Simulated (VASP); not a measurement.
Computed with PBE GGA with D3 dispersion (Becke-Johnson damping), VASP's PBE PAW potentials (set 64) (plane waves; VASP 6.6.1).

Input for VASP

**KPOINTS**
```
Automatic mesh
0
Gamma
7 7 4
0 0 0
```

**INCAR**
```
! general
SYSTEM = AlN
PREC   = Accurate
ENCUT  = 520
LREAL  = .FALSE.
LASPH  = .TRUE.

! electronic loop
EDIFF  = 1E-6
NELM   = 100
ALGO   = Normal

! smearing
ISMEAR = 0
SIGMA  = 0.05

! functional
GGA    = PE
IVDW   = 12

! ions
IBRION = 2
NSW    = 60
ISIF   = 3
EDIFFG = -0.02

! output
LWAVE  = .FALSE.
LCHARG = .FALSE.
```

File POSCAR:
```
AlN
1
    3.1049017001     0.0000000000    -0.0000000000
   -1.5524508501     2.6889234733     0.0000000000
   -0.0000000000     0.0000000000     4.9855603983
Al N
2 2
Direct
  0.3333330000   0.6666670000   0.0006210381
  0.6666670000   0.3333330000   0.5006210381
  0.3333330000   0.6666670000   0.3813789619
  0.6666670000   0.3333330000   0.8813789619
```

POTCAR, in this order: Al N (PBE.64 set). Program: vasp_std.

**Question.** Predict the energy per atom (σ→0), dispersion energy, volume per atom.

**Answer.** 
| Item | Value |
|---|---|
| energy per atom (σ→0) | -7.711 eV/atom |
| dispersion energy | -1.078 eV |
| volume per atom | 10.40 Å³/atom |

OSZICAR:
```
...
   3 F= -.30845846E+02 E0= -.30845846E+02  d E =-.220434E-03
       N       E                     dE             d eps       ncg     rms          rms(c)
DAV:   1    -0.297678229435E+02    0.11600E-02   -0.13333E-02   576   0.111E+00    0.844E-02
DAV:   2    -0.297676676395E+02    0.15530E-03   -0.26235E-04   712   0.150E-01    0.401E-02
DAV:   3    -0.297676259810E+02    0.41658E-04   -0.70262E-05   692   0.702E-02    0.123E-02
DAV:   4    -0.297676211438E+02    0.48372E-05   -0.14034E-05   680   0.321E-02    0.422E-03
DAV:   5    -0.297676208911E+02    0.25264E-06   -0.19721E-06   340   0.124E-02
   4 F= -.30845900E+02 E0= -.30845900E+02  d E =-.540544E-04
```

The structure comes from a measured AlN entry (P6_3mc) of the Crystallography Open Database, whose conditions weren't checked. This run relaxes it. Symmetry was kept, so distortions that lower it aren't found. The start is the result of an earlier pass.
